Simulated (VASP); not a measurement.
Calculation: PBEsol GGA with spin-orbit coupling, VASP's PBE PAW potentials (set 64) (plane waves; VASP).

VASP ran on this input.

POSCAR:
```
HfS2
1
    1.7944365043    -3.1080549880     0.0000000000
    1.7944365043     3.1080549880    -0.0000000000
   -0.0000000000    -0.0000000000     5.9232833877
Hf S
1 2
Direct
  0.0000000000   0.0000000000   0.0000000000
  0.3333330000   0.6666670000   0.2441744056
  0.6666670000   0.3333330000   0.7558255944
```

KPOINTS_OPT:
```
k-points along high-symmetry lines
5
Line-mode
Reciprocal
  0.000000   0.000000   0.000000 ! GAMMA
  0.500000   0.000000   0.000000 ! M

  0.500000   0.000000   0.000000 ! M
  0.333333   0.333333   0.000000 ! K

  0.333333   0.333333   0.000000 ! K
  0.000000   0.000000   0.000000 ! GAMMA

  0.000000   0.000000   0.000000 ! GAMMA
  0.000000   0.000000   0.500000 ! A

  0.000000   0.000000   0.500000 ! A
  0.500000   0.000000   0.500000 ! L

  0.500000   0.000000   0.500000 ! L
  0.333333   0.333333   0.500000 ! H

  0.333333   0.333333   0.500000 ! H
  0.000000   0.000000   0.500000 ! A

  0.500000   0.000000   0.500000 ! L
  0.500000   0.000000   0.000000 ! M

  0.333333   0.333333   0.500000 ! H
  0.333333   0.333333   0.000000 ! K
```

File KPOINTS:
```
Automatic mesh
0
Gamma
8 8 4
0 0 0
```

### INCAR
```
SYSTEM  =  HfS2
PREC  =  Accurate; ENCUT  =  400; LREAL  =  .False.
LASPH  =  .True.
EDIFF  =  1E-6; NELM  =  100; ALGO  =  Normal
LMAXMIX  =  6
ISMEAR  =  0; SIGMA  =  0.05
GGA  =  PS; GGA_COMPAT  =  .False.
MAGMOM  =  9*0; LSORBIT  =  .True.
LWAVE  =  .False.; LCHARG  =  .False.
```

POTCAR, in this order: Hf_pv S (PBE.64 set). Program: vasp_ncl.

Without a dispersion term in the relaxation, distances and binding between the weakly bound layers, chains or molecules are unreliable, and so is what depends on them.

Task: What does the run give for the energy per atom (σ→0), band gap (over mesh and band path)?

Result: 
```
Item                                         Value
----------------------------------  --------------
energy per atom (σ→0)               -8.239 eV/atom
band gap (over mesh and band path)         0.87 eV
```

### OSZICAR
```
...
DAV:  10    -0.247176641169E+02   -0.18735E-03   -0.15436E-02  2686   0.767E-01    0.482E-01
DAV:  11    -0.247176194815E+02    0.44635E-04   -0.50681E-04  2524   0.140E-01    0.112E-01
DAV:  12    -0.247176283135E+02   -0.88321E-05   -0.21191E-05  2588   0.344E-02    0.669E-02
DAV:  13    -0.247176328239E+02   -0.45103E-05   -0.11797E-05  2660   0.224E-02    0.494E-02
DAV:  14    -0.247176318534E+02    0.97047E-06   -0.78506E-06  2582   0.177E-02
   1 F= -.24717632E+02 E0= -.24717632E+02  d E =-.228678E-23  mag=     0.0000    -0.0000    -0.0000
       N       E                     dE             ncg
       N       E                     dE             ncg
```

The compound is HfS2 in the 1T layered structure. It was relaxed first.
